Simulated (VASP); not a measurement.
Method: r2SCAN meta-GGA, VASP's PBE PAW potentials (set 64) (plane waves; VASP).

VASP ran on this input.

**KPOINTS**
```
Automatic
0
Gamma
8 8 8
```

**POSCAR**
```
Ti3Al
1
    0.0000000000     3.2306409757     3.2306409757
    3.2306409757    -0.0000000000     3.2306409757
    3.2306409757     3.2306409757    -0.0000000000
Ti Al
3 1
Direct
  0.7500000000   0.7500000000   0.7500000000
  0.2500000000   0.2500000000   0.2500000000
  0.0000000000   0.0000000000   0.0000000000
  0.5000000000   0.5000000000   0.5000000000
```

**INCAR**
```
ALGO = Normal
EDIFF = 1E-6
EDIFFG = -0.02
ENCUT = 400
IBRION = 2
ISIF = 3
ISMEAR = 1
ISPIN = 2
LASPH = .TRUE.
LCHARG = .FALSE.
LMAXMIX = 4
LMIXTAU = .TRUE.
LORBIT = 10
LREAL = .FALSE.
LWAVE = .FALSE.
METAGGA = R2SCAN
NELM = 100
NSW = 60
PREC = Accurate
SIGMA = 0.1
SYSTEM = Ti3Al
```

POTCAR, in this order: Ti_sv Al (PBE.64 set). Program: vasp_std. The INCAR's line for the spin-polarised start is left out here.

The resulting files:

OSZICAR:
```
       N       E                     dE             d eps       ncg     rms          rms(c)
DAV:   1     0.396972424648E+03    0.39697E+03   -0.17876E+04  2784   0.163E+03
DAV:   2    -0.705185985359E+01   -0.40402E+03   -0.40096E+03  2816   0.515E+02
DAV:   3    -0.548017334665E+02   -0.47750E+02   -0.47105E+02  5528   0.152E+02
DAV:   4    -0.590971031247E+02   -0.42954E+01   -0.42729E+01  4072   0.381E+01
DAV:   5    -0.593393744413E+02   -0.24227E+00   -0.24222E+00  4472   0.831E+00    0.185E+01
DAV:   6    -0.475044601340E+02    0.11835E+02   -0.39402E+01  3704   0.670E+01    0.510E+00
DAV:   7    -0.456444846876E+02    0.18600E+01   -0.36018E+00  3944   0.168E+01    0.225E+00
DAV:   8    -0.462478966596E+02   -0.60341E+00   -0.17651E+00  3208   0.837E+00    0.204E+00
DAV:   9    -0.463762073668E+02   -0.12831E+00   -0.19242E-01  3888   0.477E+00    0.120E+00
DAV:  10    -0.464947158963E+02   -0.11851E+00   -0.20431E-01  2800   0.426E+00    0.359E-01
DAV:  11    -0.465077841473E+02   -0.13068E-01   -0.58208E-02  3016   0.190E+00    0.272E-01
DAV:  12    -0.465157496998E+02   -0.79656E-02   -0.65490E-03  3680   0.641E-01    0.146E-01
DAV:  13    -0.465164705098E+02   -0.72081E-03   -0.69877E-04  4064   0.203E-01    0.125E-01
DAV:  14    -0.465171837233E+02   -0.71321E-03   -0.43930E-04  2936   0.186E-01    0.563E-02
DAV:  15    -0.465171528030E+02    0.30920E-04   -0.31324E-04  3536   0.151E-01    0.180E-02
DAV:  16    -0.465172380321E+02   -0.85229E-04   -0.80322E-05  3248   0.803E-02    0.624E-03
DAV:  17    -0.465172432391E+02   -0.52070E-05   -0.14803E-05  3352   0.306E-02    0.366E-03
DAV:  18    -0.465172435957E+02   -0.35654E-06   -0.16406E-06  2024   0.148E-02
   1 F= -.46517244E+02 E0= -.46517916E+02  d E =-.465172E+02  mag=     2.6042
```

**OUTCAR**
```
------------------------ aborting loop because EDIFF is reached ----------------------------------------
  FORCE on cell =-STRESS in cart. coord.  units (eV):
  Direction    XX          YY          ZZ          XY          YZ          ZX
  --------------------------------------------------------------------------------------
  Total       -0.0110015     -0.0110015     -0.0110015      0.0000000      0.0000000     -0.0000000
  in kB       -0.2613759     -0.2613759     -0.2613759      0.0000000      0.0000000     -0.0000000
  external PRESSURE =      -0.2613759 kB  Pullay stress =       0.0000000 kB
  volume of cell :       67.44
      direct lattice vectors                 reciprocal lattice vectors
     0.000000000  3.230640976  3.230640976    -0.154768049  0.154768049  0.154768049
     3.230640976  0.000000000  3.230640976     0.154768049 -0.154768049  0.154768049
     3.230640976  3.230640976  0.000000000     0.154768049  0.154768049 -0.154768049
 POSITION                                       TOTAL-FORCE (eV/Angst)
 -----------------------------------------------------------------------------------
      4.84596      4.84596      4.84596         0.000000      0.000000      0.000000
      1.61532      1.61532      1.61532        -0.000000     -0.000000     -0.000000
      0.00000      0.00000      0.00000         0.000000      0.000000      0.000000
      3.23064      3.23064      3.23064         0.000000      0.000000      0.000000
 -----------------------------------------------------------------------------------
    total drift:                                0.000000     -0.000000      0.000000
  FREE ENERGIE OF THE ION-ELECTRON SYSTEM (eV)
  ---------------------------------------------------
  free  energy   TOTEN  =       -46.5172435957 eV

  energy  without entropy=      -46.5192623021  energy(sigma->0) =      -46.51791650

 total charge

# of ion       s       p       d       tot
------------------------------------------
    1        2.203   6.142   1.855  10.200
    2        2.203   6.142   1.855  10.200
    3        2.237   6.119   1.938  10.294
    4        0.406   0.437   0.000   0.843
--------------------------------------------------
tot          7.050  18.840   5.648  31.537

 magnetization (x)

# of ion       s       p       d       tot
------------------------------------------
    1        0.009   0.039   0.265   0.313
    2        0.009   0.039   0.265   0.313
    3        0.031   0.058   1.265   1.355
    4       -0.013  -0.029   0.000  -0.042
--------------------------------------------------
tot          0.037   0.107   1.796   1.940

 reached required accuracy - stopping structural energy minimisation
```
(Selected blocks of OUTCAR.)

**OUTCAR**
```
 val. band max:        8.1186587726   @ k =  -0.3750   0.2500   0.0000

 cond. band min:       8.1704420996   @ k =  -0.3750   0.3750   0.1250


 Fermi energy:         8.1467354802

 spin component 1

 k-point     1 :       0.0000    0.0000    0.0000
  band No.  band energies     occupation
      1     -51.1016      1.00000
      2     -50.9788      1.00000
      3     -50.9019      1.00000
      4     -26.4301      1.00000
      5     -26.4301      1.00000
      6     -26.4301      1.00000
      7     -26.2878      1.00000
      8     -26.2878      1.00000
      9     -26.2878      1.00000
     10     -26.0233      1.00000
     11     -26.0233      1.00000
     12     -26.0233      1.00000
     13       0.0022      1.00000
     14       6.1136      1.00000
     15       6.1136      1.00000
     16       6.1136      1.00000
     17       6.3184      1.00000
     18       6.3185      1.00000
     19       7.3646      1.00000
     20       7.3647      1.00000
     21       7.3647      1.00000
     22      10.3089      0.00000
     23      10.3089      0.00000
     24      10.3089      0.00000

 k-point     2 :       0.1250    0.0000    0.0000
  band No.  band energies     occupation
      1     -51.0953      1.00000
      2     -50.9803      1.00000
      3     -50.9068      1.00000
      4     -26.4472      1.00000
      5     -26.4431      1.00000
      6     -26.4430      1.00000
      7     -26.2763      1.00000
      8     -26.2763      1.00000
      9     -26.2555      1.00000
     10     -26.0402      1.00000
     11     -26.0219      1.00000
     12     -26.0219      1.00000
     13       0.1963      1.00000
     14       5.8752      1.00000
     15       6.0089      1.00000
     16       6.0089      1.00000
     17       6.5740      1.00000
     18       6.5740      1.00000
     19       7.2617      1.00000
     20       7.3491      1.00000
     21       7.3491      1.00000
     22       9.9933     -0.00000
...
```

The run has a spin-polarised start.

The structure is a hypothetical cubic phase (Fm-3m) from a computed database. Real Ti3Al is hexagonal (D0_19) and not magnetic, so the moment found here isn't that of the known alloy. The cell is a metal: the band edges printed above are only the mesh's levels next to the Fermi energy, not a gap. It was relaxed first. The start is the result of an earlier pass.
